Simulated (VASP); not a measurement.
# SiCl₄: atomisation energy

SiCl₄, molecule in box, 5 atoms in the cell. PBE0; PAW potentials Cl_h, Si (PBE set).

Vacuum between images (Å): 10; Box of the free atom (Å): 12; Starting geometry: molecule relaxed first with PBE.

## Input

INCAR.step1:
```
AEXX     = 0.25           # exact-exchange fraction
ALGO     = All            # electronic algorithm
EDIFF    = 1E-6           # SCF threshold, eV
ENCUT    = 625            # plane-wave cutoff, eV
GGA      = PE             # functional
HFRCUT   = -1           
ISEARCH  = 1            
ISMEAR   = 0              # smearing method
ISPIN    = 2              # spin polarisation
ISYM     = 0            
LASPH    = True           # aspherical terms in the spheres
LCHARG   = False          # write CHGCAR
LHFCALC  = True           # exact exchange
LMAXMIX  = 4              # l up to which the mixer works
LREAL    = False          # projectors in reciprocal space
LWAVE    = False          # write WAVECAR
MAGMOM   = 1              # initial moments
NBANDS   = 10             # bands
NELM     = 300            # most SCF steps
PREC     = Accurate       # precision mode
PRECFOCK = Fast         
SIGMA    = 0.002          # smearing width, eV
```

INCAR.step2, as INCAR.step1 but for:
```
- MAGMOM = 1
- NBANDS = 10
+ MAGMOM = 2
+ NBANDS = 8
```

INCAR.step3, as INCAR.step2 but for:
```
- ISPIN = 2
- LMAXMIX = 4
- MAGMOM = 2
- NBANDS = 8
- NELM = 300
- SIGMA = 0.002
+ EDIFFG = -0.01
+ IBRION = 2
+ NELM = 120
+ NSW = 40
+ SIGMA = 0.01
```

KPOINTS:
```
Automatic mesh
0
Gamma
  1 1 1
  0 0 0
```

POSCAR.step1:
```
Cl
1.0
   12.0000000000      0.0000000000      0.0000000000
    0.0000000000     12.4000000000      0.0000000000
    0.0000000000      0.0000000000     12.8000000000
Cl
1
Direct
    0.5000000000      0.5000000000      0.5000000000
```

POSCAR.step2:
```
Si
1.0
   12.0000000000      0.0000000000      0.0000000000
    0.0000000000     12.4000000000      0.0000000000
    0.0000000000      0.0000000000     12.8000000000
Si
1
Direct
    0.5000000000      0.5000000000      0.5000000000
```

POSCAR.step3:
```
SiCl4
1.0
   13.2600000000      0.0000000000      0.0000000000
    0.0000000000     13.2600000000      0.0000000000
    0.0000000000      0.0000000000     13.2600000000
Cl Si
4 1
Direct
    0.4100805121      0.4665677683      0.6229444761
    0.6088627103      0.3831752544      0.4950658869
    0.3911372897      0.4218188568      0.3770555239
    0.5256366988      0.6168247456      0.4589530588
    0.4839339357      0.4721025217      0.4885043136
```

Commands (each step's output is kept before the next begins):
```
cat potpaw_PBE.64/Cl_h/POTCAR > POTCAR
cp INCAR.step1 INCAR
cp POSCAR.step1 POSCAR
mpirun -np 4 vasp_gam > vasp.out
cat potpaw_PBE.64/Si/POTCAR > POTCAR
rm WAVECAR CHG
cp INCAR.step2 INCAR
cp POSCAR.step2 POSCAR
mpirun -np 4 vasp_gam > vasp.out
cat potpaw_PBE.64/Cl_h/POTCAR potpaw_PBE.64/Si/POTCAR > POTCAR
rm WAVECAR CHG
cp INCAR.step3 INCAR
cp POSCAR.step3 POSCAR
mpirun -np 4 vasp_gam > vasp.out
```

## Result

- Atomisation energy (eV): 16.54
- Shortest bond (Å): 2.018

Free atoms:

| atom | energy (eV) | moment (muB) |
|---|---|---|
| Cl | -1.646 | 1.0 |
| Si | -2.207 | 2.0 |

VASP 6.6.1 took 210 s on 4 cores (AMD EPYC 9R45 (Zen 5)), a shared host.
